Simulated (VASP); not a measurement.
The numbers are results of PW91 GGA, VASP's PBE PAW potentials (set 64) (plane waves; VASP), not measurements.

A VASP calculation is set up with these files.

**INCAR**
```
ALGO = Normal
EDIFF = 1E-7
ENCUT = 520
GGA = 91
ISIF = 2
ISMEAR = 1
LASPH = .TRUE.
LCHARG = .FALSE.
LMAXMIX = 4
LREAL = .FALSE.
LWAVE = .FALSE.
NELM = 100
PREC = Accurate
SIGMA = 0.1
SYSTEM = VN
```

KPOINTS:
```
Automatic mesh
0
Gamma
15 15 15
0 0 0
```

### POSCAR
```
VN
1
    0.0000000000     2.0607845453     2.0607845453
    2.0607845453     0.0000000000     2.0607845453
    2.0607845453     2.0607845453     0.0000000000
V N
1 1
Direct
  0.0000000000   0.0000000000   0.0000000000
  0.5000000000   0.5000000000   0.5000000000
```

POTCAR, in this order: V_sv N (PBE.64 set). Program: vasp_std.

Output

OUTCAR:
```
 ion  position               nearest neighbor table
   1  0.000  0.000  0.000-   2 2.06   2 2.06   2 2.06   2 2.06   2 2.06   2 2.06
   2  0.500  0.500  0.500-   1 2.06   1 2.06   1 2.06   1 2.06   1 2.06   1 2.06
  LATTYP: Found a face centered cubic cell.
 ALAT       =     4.1215690906
 Subroutine PRICEL returns:
 Original cell was already a primitive cell.
 Subroutine GETGRP returns: Found 48 space group operations
The static configuration has the point symmetry O_h .
The dynamic configuration has the point symmetry O_h .
 Subroutine INISYM returns: Found 48 space group operations
 Subroutine IBZKPT returns following result:
 Found    120 irreducible k-points:

 Following reciprocal coordinates:
            Coordinates               Weight
  0.000000  0.000000  0.000000      1.000000
  0.066667  0.000000  0.000000      8.000000
  0.133333  0.000000  0.000000      8.000000
  0.200000  0.000000  0.000000      8.000000
  0.266667  0.000000  0.000000      8.000000
  0.333333  0.000000  0.000000      8.000000
  0.400000  0.000000  0.000000      8.000000
  0.466667  0.000000  0.000000      8.000000
  0.066667  0.066667  0.000000      6.000000
  0.133333  0.066667  0.000000     24.000000
  0.200000  0.066667  0.000000     24.000000
  0.266667  0.066667  0.000000     24.000000
  0.333333  0.066667  0.000000     24.000000
  0.400000  0.066667  0.000000     24.000000
  0.466667  0.066667  0.000000     24.000000
 -0.466667  0.066667  0.000000     24.000000
 -0.400000  0.066667  0.000000     24.000000
 -0.333333  0.066667  0.000000     24.000000
 -0.266667  0.066667  0.000000     24.000000
 -0.200000  0.066667  0.000000     24.000000
 -0.133333  0.066667  0.000000     24.000000
 -0.066667  0.066667  0.000000     12.000000
  0.133333  0.133333  0.000000      6.000000
  0.200000  0.133333  0.000000     24.000000
...
```

**OSZICAR**
```
       N       E                     dE             d eps       ncg     rms          rms(c)
DAV:   1     0.149071587004E+03    0.14907E+03   -0.10099E+04  3120   0.158E+03
DAV:   2    -0.170364694148E+02   -0.16611E+03   -0.16043E+03  3380   0.425E+02
DAV:   3    -0.246345743547E+02   -0.75981E+01   -0.74826E+01  3416   0.935E+01
DAV:   4    -0.247448273006E+02   -0.11025E+00   -0.11012E+00  3585   0.109E+01
DAV:   5    -0.247460145530E+02   -0.11873E-02   -0.11871E-02  3450   0.106E+00    0.298E+01
DAV:   6    -0.205648379639E+02    0.41812E+01   -0.33170E+01  3891   0.735E+01    0.101E+01
DAV:   7    -0.195048173905E+02    0.10600E+01   -0.89055E+00  3587   0.378E+01    0.976E+00
DAV:   8    -0.193652650768E+02    0.13955E+00   -0.79613E-01  3350   0.134E+01    0.129E+00
DAV:   9    -0.193507618184E+02    0.14503E-01   -0.44295E-02  3310   0.308E+00    0.367E-01
DAV:  10    -0.193494722826E+02    0.12895E-02   -0.48664E-03  4143   0.929E-01    0.325E-01
DAV:  11    -0.193492031378E+02    0.26914E-03   -0.24237E-03  3150   0.665E-01    0.166E-01
DAV:  12    -0.193491434922E+02    0.59646E-04   -0.22116E-04  3155   0.215E-01    0.376E-02
DAV:  13    -0.193491442514E+02   -0.75925E-06   -0.17831E-05  3405   0.453E-02    0.101E-02
DAV:  14    -0.193491438617E+02    0.38972E-06   -0.15561E-06  3160   0.157E-02    0.102E-03
DAV:  15    -0.193491438607E+02    0.99180E-09   -0.40772E-08  1560   0.282E-03
   1 F= -.19349144E+02 E0= -.19348722E+02  d E =-.126695E-02
```

OUTCAR:
```
------------------------ aborting loop because EDIFF is reached ----------------------------------------
  FORCE on cell =-STRESS in cart. coord.  units (eV):
  Direction    XX          YY          ZZ          XY          YZ          ZX
  --------------------------------------------------------------------------------------
  Total       -0.0094414     -0.0094414     -0.0094414      0.0000000     -0.0000000      0.0000000
  in kB       -0.8642119     -0.8642119     -0.8642119      0.0000000     -0.0000000      0.0000000
  external PRESSURE =      -0.8642119 kB  Pullay stress =       0.0000000 kB
  volume of cell :       17.50
      direct lattice vectors                 reciprocal lattice vectors
     0.000000000  2.060784545  2.060784545    -0.242626043  0.242626043  0.242626043
     2.060784545  0.000000000  2.060784545     0.242626043 -0.242626043  0.242626043
     2.060784545  2.060784545  0.000000000     0.242626043  0.242626043 -0.242626043
  FREE ENERGIE OF THE ION-ELECTRON SYSTEM (eV)
  ---------------------------------------------------
  free  energy   TOTEN  =       -19.3491438607 eV

  energy  without entropy=      -19.3478769119  energy(sigma->0) =      -19.34872154
```
(Selected blocks of OUTCAR.)

OUTCAR:
```
 val. band max:       11.8556209637   @ k =  -0.4000   0.2667   0.1333

 cond. band min:      11.8640083270   @ k =  -0.3333   0.3333   0.1333


 Fermi energy:        11.8607369978

 k-point     1 :       0.0000    0.0000    0.0000
  band No.  band energies     occupation
      1     -53.3547      2.00000
      2     -27.1166      2.00000
      3     -27.1166      2.00000
      4     -27.1166      2.00000
      5      -6.0202      2.00000
      6       9.6680      2.00000
      7       9.6680      2.00000
      8       9.6680      2.00000
      9      10.3532      2.00000
     10      10.3532      2.00000
     11      10.3532      2.00000
     12      11.4164      2.00000
     13      11.4164      2.00000

 k-point     2 :       0.0667    0.0000    0.0000
  band No.  band energies     occupation
      1     -53.3516      2.00000
      2     -27.1388      2.00000
      3     -27.1188      2.00000
      4     -27.1188      2.00000
      5      -5.9297      2.00000
      6       9.0145      2.00000
      7       9.1447      2.00000
      8       9.1447      2.00000
      9      10.5002      2.00000
     10      10.5002      2.00000
     11      10.7564      2.00000
     12      11.9292      0.09091
     13      11.9292      0.09090

 k-point     3 :       0.1333    0.0000    0.0000
  band No.  band energies     occupation
      1     -53.3426      2.00000
      2     -27.2008      2.00000
      3     -27.1246      2.00000
      4     -27.1246      2.00000
      5      -5.6660      2.00000
      6       7.9228      2.00000
      7       8.3174      2.00000
      8       8.3174      2.00000
      9      10.7419      2.00000
     10      10.7419      2.00000
     11      11.2029      2.00000
     12      12.9090     -0.00000
     13      12.9090     -0.00000

 k-point     4 :       0.2000    0.0000    0.0000
  band No.  band energies     occupation
      1     -53.3292      2.00000
      2     -27.2910      2.00000
      3     -27.1330      2.00000
...
```

The compound is VN in the rock salt structure, which distorts at low temperature. It was relaxed first. The run is not spin-polarised, so no magnetic state was tried. VASP warned that the highest band is occupied, so more bands are needed.
